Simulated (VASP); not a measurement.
OSZICAR of a VASP run on Ni3Fe (space group Pm-3m):

### OSZICAR
```
       N       E                     dE             d eps       ncg     rms          rms(c)
DAV:   1     0.179571050873E+03    0.17957E+03   -0.12139E+04  2040   0.137E+03
DAV:   2    -0.233123646567E+02   -0.20288E+03   -0.19569E+03  2032   0.308E+02
DAV:   3    -0.323651840574E+02   -0.90528E+01   -0.86047E+01  2087   0.877E+01
DAV:   4    -0.325075485636E+02   -0.14236E+00   -0.14168E+00  2196   0.105E+01
DAV:   5    -0.325105458088E+02   -0.29972E-02   -0.29965E-02  2545   0.134E+00    0.209E+01
DAV:   6    -0.297544532087E+02    0.27561E+01   -0.53256E+01  2083   0.105E+02    0.249E+01
DAV:   7    -0.334808168042E+02   -0.37264E+01   -0.30651E+01  2430   0.130E+02    0.303E+01
DAV:   8    -0.273345093222E+02    0.61463E+01   -0.24414E+01  2348   0.560E+01    0.624E+00
DAV:   9    -0.275714783417E+02   -0.23697E+00   -0.95014E-01  2164   0.119E+01    0.415E+00
DAV:  10    -0.275864849535E+02   -0.15007E-01   -0.15892E-01  2655   0.870E+00    0.203E+00
DAV:  11    -0.275624650049E+02    0.24020E-01   -0.73479E-02  2924   0.510E+00    0.122E+00
DAV:  12    -0.275679092737E+02   -0.54443E-02   -0.12941E-02  2821   0.207E+00    0.472E-01
DAV:  13    -0.275676421930E+02    0.26708E-03   -0.28990E-03  2651   0.103E+00    0.107E-01
DAV:  14    -0.275676796076E+02   -0.37415E-04   -0.39870E-04  2289   0.194E-01    0.940E-02
DAV:  15    -0.275676992771E+02   -0.19669E-04   -0.85154E-05  2295   0.237E-01    0.283E-02
DAV:  16    -0.275677034128E+02   -0.41357E-05   -0.11015E-05  1561   0.261E-02    0.221E-02
DAV:  17    -0.275677050180E+02   -0.16053E-05   -0.35227E-06  1707   0.463E-02    0.270E-03
DAV:  18    -0.275677049833E+02    0.34787E-07   -0.13130E-06  1170   0.117E-02
   1 F= -.27567705E+02 E0= -.27456008E+02  d E =-.223393E+00  mag=     4.8054
```

Which electronic solver shows in the log?

It is blocked Davidson (ALGO = Normal, or the opening steps of other solvers). The INCAR had ALGO = Normal.

How was spin treated?

Collinear spin (ISPIN = 2): the summary line carries one mag value, 4.81 μB in the cell.

Can the final energy be trusted as converged?

The calculation finished and met its thresholds. It stopped with EDIFF = 1E-6, NELM = 100 (PBEsol GGA, plane waves, VASP's PBE PAW potentials (set 64)).

The structure is a typed Ni3Fe crystal (Pm-3m). The cell was not relaxed at this level.
